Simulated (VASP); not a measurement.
OSZICAR of a VASP run on SrSnO3 (space group Pm-3m):

OSZICAR:
```
       N       E                     dE             d eps       ncg     rms          rms(c)
DAV:   1     0.494794042218E+03    0.49479E+03   -0.17311E+04  3744   0.187E+03
DAV:   2     0.401275373856E+02   -0.45467E+03   -0.43693E+03  4012   0.556E+02
DAV:   3    -0.343466923158E+02   -0.74474E+02   -0.73148E+02  4040   0.206E+02
DAV:   4    -0.395053957833E+02   -0.51587E+01   -0.51210E+01  4776   0.558E+01
DAV:   5    -0.397279422356E+02   -0.22255E+00   -0.22216E+00  5792   0.101E+01    0.217E+01
DAV:   6    -0.351947456427E+02    0.45332E+01   -0.22220E+01  5112   0.649E+01    0.167E+01
DAV:   7    -0.352285440406E+02   -0.33798E-01   -0.21166E+00  4328   0.866E+00    0.933E+00
DAV:   8    -0.351573022267E+02    0.71242E-01   -0.32748E-01  4952   0.439E+00    0.389E+00
DAV:   9    -0.351432870971E+02    0.14015E-01   -0.19680E-02  5720   0.175E+00    0.441E-01
DAV:  10    -0.351403215121E+02    0.29656E-02   -0.23065E-02  5488   0.133E+00    0.133E-01
DAV:  11    -0.351405279437E+02   -0.20643E-03   -0.26148E-03  4888   0.439E-01    0.476E-02
DAV:  12    -0.351405341216E+02   -0.61779E-05   -0.28202E-04  5616   0.158E-01    0.302E-02
DAV:  13    -0.351405327720E+02    0.13495E-05   -0.23136E-05  4856   0.329E-02    0.197E-02
DAV:  14    -0.351405274610E+02    0.53111E-05   -0.39787E-05  5432   0.529E-02    0.407E-03
DAV:  15    -0.351405274436E+02    0.17383E-07   -0.42164E-06  4176   0.167E-02
   1 F= -.35140527E+02 E0= -.35140527E+02  d E =-.140452E-10  mag=    -0.0000    -0.0000     0.0000
```

**Question.** Which electronic solver shows in the log?

**Answer.** It is blocked Davidson (ALGO = Normal, or the opening steps of other solvers). The INCAR had ALGO = Normal.

**Question.** How was spin treated?

**Answer.** With non-collinear spinors: mag has three components.

**Question.** Can the final energy be trusted as converged?

**Answer.** Self-consistency was reached. It stopped with EDIFF = 1E-6, NELM = 100 (LDA (Ceperley-Alder, Perdew-Zunger) with spin-orbit coupling, plane waves, VASP's LDA PAW potentials (set 64)).

The structure comes from a computed database's SrSnO3 entry (Pm-3m); how it stands against other phases isn't given here. The cell was not relaxed at this level. The run is one of a series of settings (GGA_COMPAT = .FALSE., LNONCOLLINEAR = .TRUE., LSORBIT = .TRUE., MAGMOM = 0.0 0.0 0.0 0.0 0.0 0.0 0.0 0.0 0.0 0.0 0.0 0.0 0.0 0.0 0.0, program vasp_ncl against the base run), some of them coarse on purpose.
